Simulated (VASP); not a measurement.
## SrZrO3 in VASP 6.6.1, single-point calculation

INCAR

```
EDIFF = 1E-7
LREAL = .FALSE.
IBRION = -1
LASPH = .TRUE.
LCHARG = .FALSE.
ISYM = -1
GGA = PE
NBANDS = 28
ISIF = 2
ISMEAR = -1
LWAVE = .FALSE.
NSW = 0
NELM = 120
ENCUT = 520
SIGMA = 0.02
PREC = Accurate
```

KPOINTS

```
KPOINTS created by Atomic Simulation Environment
0
Gamma
4 4 4
0 0 0
```

POSCAR

```
Sr Zr O
 1.0000000000000000
     4.1891442708000000    0.0000000000000000    0.0000000000000000
     0.0000000000000000    4.1891442708000000    0.0000000000000000
     0.0000000000000000    0.0000000000000000    4.1287986040000000
 Sr  Zr  O
   1   1   3
Cartesian
  0.0000000000000000  0.0000000000000000  0.0000000000000000
  2.0945721354000004  2.0945721354000004  2.0643993020000004
  2.0945721354000004  2.0945721354000004  0.0000000000000000
  2.0945721354000004  0.0000000000000000  2.0643993020000004
  0.0000000000000000  2.0945721354000004  2.0643993020000004
```

The recommended PBE PAW datasets give the neutral cell 40 valence electrons.

Command

```
mpirun -np 1 vasp_std
```

OSZICAR

```
N       E                     dE             d eps       ncg     rms          rms(c)
DAV:   1     0.303942989542E+03    0.30394E+03   -0.22416E+04  3584   0.142E+03
DAV:   2    -0.283110484656E+02   -0.33225E+03   -0.32334E+03  4432   0.358E+02
DAV:   3    -0.482653711083E+02   -0.19954E+02   -0.19882E+02  5572   0.804E+01
DAV:   4    -0.487974016126E+02   -0.53203E+00   -0.53118E+00  5220   0.108E+01
DAV:   5    -0.488056655676E+02   -0.82640E-02   -0.82634E-02  5124   0.113E+00    0.303E+01
DAV:   6    -0.413869816026E+02    0.74187E+01   -0.37189E+01  4444   0.361E+01    0.148E+01
DAV:   7    -0.413495267898E+02    0.37455E-01   -0.26509E+00  4884   0.864E+00    0.103E+01
DAV:   8    -0.413386108688E+02    0.10916E-01   -0.37758E-01  4432   0.444E+00    0.106E+00
DAV:   9    -0.413290129832E+02    0.95979E-02   -0.83591E-02  4800   0.158E+00    0.677E-01
DAV:  10    -0.413302254521E+02   -0.12125E-02   -0.12771E-02  5232   0.828E-01    0.243E-01
DAV:  11    -0.413301743758E+02    0.51076E-04   -0.94729E-04  4788   0.228E-01    0.541E-02
DAV:  12    -0.413302339772E+02   -0.59601E-04   -0.10036E-04  4676   0.726E-02    0.280E-02
DAV:  13    -0.413302378118E+02   -0.38346E-05   -0.10256E-05  4860   0.236E-02    0.125E-02
DAV:  14    -0.413302373135E+02    0.49830E-06   -0.11090E-06  5028   0.698E-03    0.623E-03
DAV:  15    -0.413302369531E+02    0.36043E-06   -0.53936E-07  4484   0.464E-03    0.967E-04
DAV:  16    -0.413302369518E+02    0.12706E-08   -0.42611E-08  3076   0.125E-03
   1 F= -.41330237E+02 E0= -.41330237E+02  d E =-.313870E-13
```

Standard output (part)

```
POSCAR found type information on POSCAR SrZrO
 POSCAR found :  3 types and       5 ions
 LDA part: xc-table for (Slater+PW92), standard interpolation
 POSCAR, INCAR and KPOINTS ok, starting setup
 WAVECAR not read
 entering main loop
```

From OUTCAR

```
k-points           NKPTS =     64   k-points in BZ     NKDIM =     64   number of bands    NBANDS=     28

   NELECT =      40.0000    total number of electrons

   dimension x,y,z NGX =    32 NGY =   32 NGZ =   32
   dimension x,y,z NGXF=    64 NGYF=   64 NGZF=   64

  energy-cutoff  :      520.00
  volume of cell :       72.46
      direct lattice vectors                 reciprocal lattice vectors
     4.189144271  0.000000000  0.000000000     0.238712237  0.000000000  0.000000000
     0.000000000  4.189144271  0.000000000     0.000000000  0.238712237  0.000000000
     0.000000000  0.000000000  4.128798604     0.000000000  0.000000000  0.242201206

 k-points in reciprocal lattice and weights: KPOINTS created by Atomic Simulation Env
   0.00000000  0.00000000  0.00000000       0.016
   0.25000000  0.00000000  0.00000000       0.016
   0.50000000  0.00000000  0.00000000       0.016
  -0.25000000  0.00000000  0.00000000       0.016
   0.00000000  0.25000000  0.00000000       0.016
   0.25000000  0.25000000  0.00000000       0.016
   0.50000000  0.25000000  0.00000000       0.016
  -0.25000000  0.25000000  0.00000000       0.016
   ...

 E-fermi :   4.2295

 k-point     1 :       0.0000    0.0000    0.0000
  band No.  band energies     occupation
      1     -43.3174      2.00000
      2     -29.8956      2.00000
      3     -21.5087      2.00000
      4     -21.4847      2.00000
      5     -21.4847      2.00000
      6     -12.9034      2.00000
      7     -12.5298      2.00000
      8     -12.4641      2.00000
      9     -11.8410      2.00000
     10     -11.8410      2.00000
     11     -11.8299      2.00000
     12       1.8271      2.00000
     13       1.8271      2.00000
     14       1.9243      2.00000
     15       2.6659      2.00000
     16       2.6659      2.00000
     17       2.7150      2.00000
     18       3.3317      2.00000
     19       3.3317      2.00000
     20       3.3696      2.00000
     21       6.9267      0.00000
     22       6.9866      0.00000
     23       6.9866      0.00000
     24       8.1315      0.00000
     25       8.5602      0.00000
     26       8.6589      0.00000
     27      11.1350      0.00000
     28      11.3346      0.00000

 k-point     2 :       0.2500    0.0000    0.0000
  band No.  band energies     occupation
      1     -43.3157      2.00000
      2     -29.8923      2.00000
      3     -21.6127      2.00000
      4     -21.5052      2.00000
      5     -21.4812      2.00000
      6     -13.0772      2.00000
      7     -12.5073      2.00000
      8     -12.0734      2.00000
      9     -11.8347      2.00000
     10     -11.8233      2.00000
     11     -11.5529      2.00000
     12       1.0685      2.00000
     13       1.7342      2.00000
     14       1.8164      2.00000
     15       2.0709      2.00000
     16       2.2014      2.00000
     17       2.2587      2.00000
     18       2.3427      2.00000
     19       3.2313      2.00000
     20       3.2726      2.00000
     21       7.1727      0.00000
     22       8.0821      0.00000
     23       8.1285      0.00000
     24       9.1212      0.00000
     25       9.3239      0.00000
     26       9.5113      0.00000
     27      11.2335      0.00000
     28      11.2822      0.00000

 ...

  Total       -0.2115145     -0.2115426      1.4305794     -0.0000001      0.0000006     -0.0000007
  in kB       -4.6770980     -4.6777196     31.6335698     -0.0000027      0.0000124     -0.0000155
  external PRESSURE =       7.4262507 kB  Pullay stress =       0.0000000 kB

 POSITION                                       TOTAL-FORCE (eV/Angst)
 -----------------------------------------------------------------------------------
      0.00000      0.00000      0.00000         0.000000      0.000000     -0.000000
      2.09457      2.09457      2.06440        -0.000001     -0.000001      0.000001
      2.09457      2.09457      0.00000        -0.000000      0.000000     -0.000000
      2.09457      0.00000      2.06440         0.000001     -0.000000     -0.000001
      0.00000      2.09457      2.06440        -0.000000      0.000000      0.000000
 -----------------------------------------------------------------------------------
    total drift:                               -0.000000     -0.000001      0.000000

  FREE ENERGIE OF THE ION-ELECTRON SYSTEM (eV)
  ---------------------------------------------------
  free  energy   TOTEN  =       -41.3302369518 eV

  energy  without entropy=      -41.3302369518  energy(sigma->0) =      -41.33023695
```

It converged. Results: gap between bands v and c on the k mesh 3.26 eV; least direct gap on the k mesh 3.56 eV; pressure 0.7 GPa. Band v is the last that the valence electrons fill when counted band by band, and c is the next.

On sound settings PBE gives a gap of 3.27 eV on its mesh and a pressure of 0.7 GPa for the intended cell.

The run took about 67 s on one core of a shared host (Intel Xeon Platinum 8488C) and held 0.25 GiB at most.
